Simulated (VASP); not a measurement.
A run of VASP 6.6.1:

The input INCAR:

```
SYSTEM = MgCO2
ALGO = Fast ; DIPOL = 0.5 0.5 0.328
EDIFF = 1E-7 ; ENCUT = 520
GGA = PE ; IDIPOL = 3
ISIF = 2 ; ISMEAR = 0
IVDW = 12 ; LASPH = .True.
LCHARG = .True. ; LDIPOL = .True.
LELF = .True. ; LREAL = .False.
LVACPOTAV = .True. ; LVHAR = .True.
LWAVE = .False. ; NBANDS = 17
NELM = 100 ; PREC = Accurate
SIGMA = 0.05
```

Contents of KPOINTS:

```
k-points
0
Gamma
  9 9 1
  0 0 0
```

POSCAR

```
MgCO2
1.0
    3.2945171172      0.0000000000      0.0000000000
   -1.6472585586      2.8531355167      0.0000000000
    0.0000000000      0.0000000000     19.1500000000
Mg O C
1 2 1
Direct
    0.3333333333      0.6666666667      0.2088772846
    0.6666666667      0.3333333333      0.2088772846
    1.0000000000      1.0000000000      0.4177545692
    1.0000000000      1.0000000000      0.4778067885
```

Potentials or basis: VASP PAW PBE potentials, release 64 (Mg, O, C).

Launch:

```bash
$ cat potpaw_PBE.64/Mg/POTCAR potpaw_PBE.64/O/POTCAR potpaw_PBE.64/C/POTCAR > POTCAR
$ mpirun -np 1 vasp_std > vasp.out
```

Hardware: 1 thread of Intel(R) Xeon(R) Platinum 8259CL CPU @ 2.50GHz (Skylake/Cascade Lake), on a shared host.

Task: Estimate the wall time of this run.

Result: Run time: 110 s on 1 thread of Intel(R) Xeon(R) Platinum 8259CL CPU @ 2.50GHz (Skylake/Cascade Lake), on a shared host, peak memory 0.34 GiB. Counts: scf iterations 25, k points 12.
